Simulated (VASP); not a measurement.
Method: LDA (Ceperley-Alder, Perdew-Zunger), VASP's LDA PAW potentials (set 64) (plane waves; VASP 6.6.1).

Gaps are without spin-orbit coupling.

| Item | Value |
|---|---|
| volume per atom | 27.13 Å³/atom |
| band gap (over mesh and band path) | 0.50 eV |
| smallest direct gap (over mesh and band path) | 0.50 eV |

Q: Which relaxed crystal gives these values?
A) CdSe, P6_3mc (186)
B) MgSe, Fm-3m (225)
C) Na2Te, Fm-3m (225)
D) SnO2, P4_2/mnm (136)

A: A, CdSe, P6_3mc (186)
